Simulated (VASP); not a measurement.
Consider the following.

```
Ga
1.0
    2.17982    -3.72491     0.00000
    2.17982     3.72491     0.00000
    0.00000     0.00000     4.38238
Ga
4
Direct
  0.15497   0.84503   0.91658
  0.34503   0.65497   0.41658
  0.65497   0.34503   0.58342
  0.84503   0.15497   0.08342
```

Computed with PBEsol GGA, VASP's PBE PAW potentials (set 64) (plane waves; VASP 6.6.1). Run with 500 eV cut-off, 8×8×7 Γ-centred mesh, first-order Methfessel-Paxton smearing of 0.10 eV, potentials Ga_d.

Energy and stress use the plane-wave basis of the starting cell.

The ions, cell shape and volume at an external pressure of 10.0 GPa are relaxed. Which structure does the run end with?

```
Ga
1.0
    2.13429    -3.66388     0.00000
    2.13429     3.66388     0.00000
    0.00000     0.00000     4.31147
Ga
4
Direct
  0.15459   0.84541   0.91637
  0.34541   0.65459   0.41637
  0.65459   0.34541   0.58363
  0.84541   0.15459   0.08363
```
Space group Cmce (64), at a tolerance of 0.03 Å.

How do energy and volume change from the first to the last step?

The energy (σ→0) changes by +43.7 meV/atom and the volume by -5.3 %, in 7 ionic steps.

| step | E(σ→0) (eV) | max force (eV/Å) | pressure (GPa) | volume (Å³) |
|---|---|---|---|---|
| 1 | -13.3264 | 0.005 | 5.05 | 71.17 |
| 2 | -13.0211 | 0.033 | 13.18 | 65.65 |
| 3 | -13.1605 | 0.023 | 10.14 | 67.58 |
| 4 | -13.1662 | 0.022 | 9.89 | 67.67 |
| 5 | -13.1654 | 0.016 | 9.81 | 67.65 |
| 6 | -13.1645 | 0.013 | 9.82 | 67.64 |
| 7 | -13.1517 | 0.009 | 10.14 | 67.43 |

The element is Ga in the alpha structure. This run relaxes it under an external pressure of 10 GPa, where real gallium has already gone over to other, denser phases, so the result is a compressed alpha phase and not the stable one. Symmetry was kept, so distortions that lower it aren't found.
